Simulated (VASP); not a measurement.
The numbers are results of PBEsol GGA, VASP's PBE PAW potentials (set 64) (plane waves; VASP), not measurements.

Input for VASP

**INCAR**
```
SYSTEM = Hg3ZnSe4
PREC = Accurate
ENCUT = 400
EDIFF = 1E-7
NELM = 100
ALGO = Normal
LREAL = .FALSE.
LASPH = .TRUE.
ISMEAR = 0
SIGMA = 0.05
GGA = PS
LMAXMIX = 6
LWAVE = .FALSE.
LCHARG = .FALSE.
LORBIT = 11
ICHARG = 11
```

File POSCAR:
```
Hg3ZnSe4
6.0149820
  1.0000000042   0.0000000000   0.0000000000
  0.0000000000   1.0000000042   0.0000000000
  0.0000000000   0.0000000000   1.0000000042
Zn Se Hg
1 4 3
direct
  0.0000000000   0.0000000000   0.0000000000
  0.2363522241   0.2363522241   0.2363522241
  0.7636477759   0.7636477759   0.2363522241
  0.7636477759   0.2363522241   0.7636477759
  0.2363522241   0.7636477759   0.7636477759
  0.5000000000   0.5000000000   0.0000000000
  0.5000000000   0.0000000000   0.5000000000
  0.0000000000   0.5000000000   0.5000000000
```

**KPOINTS**
```
k-points along high-symmetry lines
15
Line-mode
Reciprocal
  0.000000   0.000000   0.000000 ! GAMMA
  0.000000   0.500000   0.000000 ! X

  0.000000   0.500000   0.000000 ! X
  0.500000   0.500000   0.000000 ! M

  0.500000   0.500000   0.000000 ! M
  0.000000   0.000000   0.000000 ! GAMMA

  0.000000   0.000000   0.000000 ! GAMMA
  0.500000   0.500000   0.500000 ! R

  0.500000   0.500000   0.500000 ! R
  0.000000   0.500000   0.000000 ! X

  0.500000   0.500000   0.500000 ! R
  0.500000   0.500000   0.000000 ! M
```

POTCAR, in this order: Zn Se Hg (PBE.64 set). Program: vasp_std. Read from the step before: CHGCAR.

Output of the run:

### OSZICAR
```
       N       E                     dE             d eps       ncg     rms          rms(c)
DAV:   1     0.501920672227E+03    0.50192E+03   -0.28876E+04  7740   0.132E+03
DAV:   2     0.221533461797E+02   -0.47977E+03   -0.46712E+03  8331   0.345E+02
DAV:   3    -0.192295325376E+02   -0.41383E+02   -0.40735E+02  9080   0.104E+02
DAV:   4    -0.201119378426E+02   -0.88241E+00   -0.87651E+00  8590   0.153E+01
DAV:   5    -0.201217650826E+02   -0.98272E-02   -0.98130E-02  9002   0.147E+00
DAV:   6    -0.201219258967E+02   -0.16081E-03   -0.16078E-03  8679   0.177E-01
DAV:   7    -0.201219295112E+02   -0.36145E-05   -0.36142E-05  8929   0.226E-02
DAV:   8    -0.201219296142E+02   -0.10302E-06   -0.10300E-06  7323   0.351E-03
DAV:   9    -0.201219296183E+02   -0.41000E-08   -0.41211E-08  5929   0.713E-04
   1 F= -.20121930E+02 E0= -.20120036E+02  d E =-.378646E-02
```

### OUTCAR
```
 val. band max:        1.3701504629   @ k =   0.0000   0.0000   0.0000

 cond. band min:       1.4458792225   @ k =   0.0000   0.0357   0.0000



 k-point     1 :       0.0000    0.0000    0.0000
  band No.  band energies     occupation
      1     -11.8951      2.00000
      2     -11.1651      2.00000
      3     -11.1651      2.00000
      4     -11.1651      2.00000
      5      -5.4869      2.00000
      6      -5.4869      2.00000
      7      -5.4869      2.00000
      8      -5.4067      2.00000
      9      -5.4067      2.00000
     10      -5.3248      2.00000
     11      -5.1613      2.00000
     12      -5.1613      2.00000
     13      -5.1613      2.00000
     14      -4.9762      2.00000
     15      -4.9762      2.00000
     16      -4.9762      2.00000
     17      -4.9716      2.00000
     18      -4.9716      2.00000
     19      -4.7656      2.00000
     20      -4.7656      2.00000
     21      -4.6997      2.00000
     22      -4.6100      2.00000
     23      -4.6100      2.00000
     24      -4.6100      2.00000
     25      -3.6071      2.00000
     26      -3.4610      2.00000
     27      -3.4610      2.00000
     28      -0.8870      2.00000
     29      -0.8870      2.00000
     30      -0.8870      2.00000
     31      -0.7091      2.00000
     32      -0.7091      2.00000
     33      -0.7091      2.00000
     34       0.8419      2.00000
     35       1.3702      1.58396
     36       1.3702      1.58396
     37       1.3702      1.58396
     38       3.8176      0.00000
     39       3.8176      0.00000
     40       4.3916      0.00000
     41       4.3916      0.00000
     42       4.3916      0.00000
     43       5.2647      0.00000

 k-point     2 :       0.0000    0.0357    0.0000
  band No.  band energies     occupation
      1     -11.8931      2.00000
      2     -11.1676      2.00000
      3     -11.1651      2.00000
      4     -11.1651      2.00000
      5      -5.4873      2.00000
      6      -5.4858      2.00000
...
```

The printed band edges don't mean a gap: the 72 electrons would fill 36 bands, but bands 35 to 37 are degenerate at Γ (1.3702 eV), so the gap is zero at this level. The density is held fixed in this step, so its total energy and stress have no physical meaning. Unless said otherwise, spin-orbit coupling is left out, though it shifts the bands of the heavy elements here.

The structure was generated: Hg3ZnSe4 was put into an ordered model structure (P-43m), which need not be its known phase. It was relaxed first.
